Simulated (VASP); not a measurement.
# TlReO3 (Pm-3m) in VASP: notebook, part 2 of 2

VASP 6.6.1.

## 3. Relaxation of cell and atoms, PBEsol

This run uses another cell than the first one, of 13.87 Å³/atom.

Contents of INCAR:

```
SYSTEM = TlReO3
PREC     = Accurate       ! precision mode
ENCUT    = 600            ! plane-wave cutoff, eV
EDIFF    = 1E-6           ! SCF threshold, eV
ISMEAR   = -1             ! smearing method
SIGMA    = 0.02           ! smearing width, eV
LREAL    = .FALSE.        ! projectors in reciprocal space
LASPH    = .TRUE.         ! aspherical terms in the spheres
NELM     = 80             ! most SCF steps
ALGO     = Normal         ! electronic algorithm
ISIF     = 3              ! what is computed and relaxed
LWAVE    = .FALSE.        ! write WAVECAR
LCHARG   = .FALSE.        ! write CHGCAR
GGA      = PS             ! functional
IBRION   = 2              ! ionic algorithm
NSW      = 100            ! ionic steps
EDIFFG   = -0.01          ! ionic threshold
```

Contents of KPOINTS:

```
Automatic mesh
0
G
  6 6 6
  0 0 0
```

Contents of POSCAR:

```
TlReO3
1.0
    4.1085000000      0.0000000000      0.0000000000
    0.0000000000      4.1085000000      0.0000000000
    0.0000000000      0.0000000000      4.1085000000
Tl Re O
1 1 3
Direct
    0.0000000000      0.0000000000      0.0000000000
    0.5000000000      0.5000000000      0.5000000000
    0.5000000000      0.5000000000      0.0000000000
    0.5000000000      0.0000000000      0.5000000000
    0.0000000000      0.5000000000      0.5000000000
```

Potentials or basis: VASP PAW PBE potentials, release 64 (Tl_d, Re, O).

Started as:

```bash
$ cat potpaw_PBE.64/Tl_d/POTCAR potpaw_PBE.64/Re/POTCAR potpaw_PBE.64/O/POTCAR > POTCAR
$ mpirun -np 1 vasp_std > vasp.out
```

OUTCAR:

```text
SYSTEM = TlReO3
   PREC = Accurate
   ENCUT = 600
   EDIFF = 1E-6
   ISMEAR = -1
   LREAL = .FALSE.
   LASPH = .TRUE.
   NELM = 80
   ISIF = 3
   GGA = PS
   IBRION = 2
   NSW = 100
   EDIFFG = -0.01

 ion  position               nearest neighbor table
   1  0.000  0.000  0.000-   3 2.91   4 2.91   5 2.91   4 2.91   5 2.91   3 2.91   5 2.91   5 2.91
                             3 2.91   4 2.91   4 2.91   3 2.91   2 3.56   2 3.56   2 3.56   2 3.56
   2  0.500  0.500  0.500-   3 2.05   4 2.05   5 2.05   3 2.05   4 2.05   5 2.05   1 3.56   1 3.56
                             1 3.56   1 3.56   1 3.56   1 3.56   1 3.56   1 3.56
   3  0.500  0.500  0.000-   2 2.05   2 2.05   1 2.91   1 2.91   1 2.91   1 2.91
   4  0.500  0.000  0.500-   2 2.05   2 2.05   1 2.91   1 2.91   1 2.91   1 2.91
   5  0.000  0.500  0.500-   2 2.05   2 2.05   1 2.91   1 2.91   1 2.91   1 2.91

  LATTYP: Found a simple cubic cell.
 ALAT       =     4.1085000000

  Lattice vectors:

 A1 = (   4.1085000000,   0.0000000000,   0.0000000000)
 A2 = (   0.0000000000,   4.1085000000,   0.0000000000)
 A3 = (   0.0000000000,   0.0000000000,   4.1085000000)

Analysis of symmetry for initial positions (statically):
=====================================================================
[... 165 lines left out ...]

 number of electron      37.9999990 magnetization

 Free energy of the ion-electron system (eV)
  ---------------------------------------------------
  ext. energy  EPLUGINS =         0.00000000
  ---------------------------------------------------
  free energy    TOTEN  =       -37.09822108 eV

  energy without entropy =      -37.09015728  energy(sigma->0) =      -37.09418918

------------------------ aborting loop because EDIFF is reached ----------------------------------------

  FORCE on cell =-STRESS in cart. coord.  units (eV):
  Direction    XX          YY          ZZ          XY          YZ          ZX
  --------------------------------------------------------------------------------------
  -------------------------------------------------------------------------------------
  Total       -8.6321496     -8.6321496     -8.6321496      0.0000000     -0.0000000      0.0000000
  in kB     -199.4250314   -199.4250314   -199.4250314      0.0000000     -0.0000000      0.0000000
  external PRESSURE =    -199.4250314 kB  Pullay stress =       0.0000000 kB
[... 221 lines left out ...]
--------------------------------------- Ionic step        7  -------------------------------------------

 number of electron      38.0000006 magnetization

 Free energy of the ion-electron system (eV)
  ---------------------------------------------------
  ext. energy  EPLUGINS =         0.00000000
  ---------------------------------------------------
  free energy    TOTEN  =       -37.63089359 eV

  energy without entropy =      -37.62361315  energy(sigma->0) =      -37.62725337

 E-fermi :   6.8413     XC(G=0): -12.0649

 val. band max:        6.8287953367   @ k =   0.5000   0.3333   0.0000
 cond. band min:       6.8640572340   @ k =   0.3333   0.3333   0.0000
 fundamental gap:      0.0352618973
 Fermi energy:         6.8413327929

 k-point     1 :       0.0000    0.0000    0.0000
  band No.  band energies     occupation
      1     -13.8789      2.00000
      2     -12.8047      2.00000
      3     -12.8047      2.00000
      4      -3.7924      2.00000
      5      -3.7924      2.00000
      6      -3.7288      2.00000
[... 541 lines left out ...]
  FREE ENERGIE OF THE ION-ELECTRON SYSTEM (eV)
  ---------------------------------------------------
  free  energy   TOTEN  =       -37.6308935892 eV

  energy  without entropy=      -37.6236131519  energy(sigma->0) =      -37.62725337

 reached required accuracy - stopping structural energy minimisation
```

CONTCAR:

```text
TlReO3
   1.00000000000000
     3.9517970751213434    0.0000000000000000    0.0000000000000000
     0.0000000000000000    3.9517970751213434   -0.0000000000000000
     0.0000000000000000   -0.0000000000000000    3.9517970751213434
  Tl              Re              O
     1     1     3
Direct
     0.0000000000000000    0.0000000000000000    0.0000000000000000
     0.5000000000000000    0.5000000000000000    0.5000000000000000
     0.5000000000000000    0.5000000000000000    0.0000000000000000
     0.5000000000000000    0.0000000000000000    0.5000000000000000
     0.0000000000000000    0.5000000000000000    0.5000000000000000

  0.00000000E+00  0.00000000E+00  0.00000000E+00
  0.00000000E+00  0.00000000E+00  0.00000000E+00
  0.00000000E+00  0.00000000E+00  0.00000000E+00
  0.00000000E+00  0.00000000E+00  0.00000000E+00
  0.00000000E+00  0.00000000E+00  0.00000000E+00
```

It took 3.3 min on 1 thread of AMD EPYC 7R13, shared host; peak memory 0.24 GiB.

Results:

| Item | Value |
| --- | --- |
| Free energy | -37.6309 eV |
| Relaxed volume | 12.34 Å³/atom |
| Relaxed cell | a = 3.952 Å, b = 3.952 Å, c = 3.952 Å, α = 90.00°, β = 90.00°, γ = 90.00° |
| Space group after relaxing (to 0.1 Å) | Pm-3m (No. 221) |
| Energy gained by relaxing | 106.5 meV/atom |
| Ionic steps | 7 |
| Pressure after relaxing | 0.0 GPa |
| Band gap on the k mesh | zero (bands 19 and 20 overlap by 3.75 eV) |

The path:
```csv
step,energy change (eV),largest force (eV/Å),pressure (GPa),volume (Å³)
1,0.0000,0.0000,-19.94,69.35
2,0.5071,0.0000,46.13,53.43
3,-0.5320,0.0000,-0.90,61.96
4,-0.5326,0.0000,-0.19,61.77
5,-0.5326,0.0000,0.34,61.62
6,-0.5325,0.0000,-0.40,61.83
7,-0.5327,0.0000,-0.01,61.71
```

Final structure:
```yaml
crystal:
  lattice:
    - [3.95180, 0.00000, 0.00000]
    - [0.00000, 3.95180, 0.00000]
    - [0.00000, 0.00000, 3.95180]
  atoms:
    - { symbol: Tl, position: [0.00000, 0.00000, 0.00000] }
    - { symbol: Re, position: [0.50000, 0.50000, 0.50000] }
    - { symbol: O, position: [0.50000, 0.50000, 0.00000] }
    - { symbol: O, position: [0.50000, 0.00000, 0.50000] }
    - { symbol: O, position: [0.00000, 0.50000, 0.50000] }
```

Caveat: the PAW data sets were made with another functional, which shifts forces and pressure a little; spin-orbit coupling is left out, which moves the levels of the heavy elements.

The gap in the log of VASP goes by the Fermi energy; the results here count the filled bands.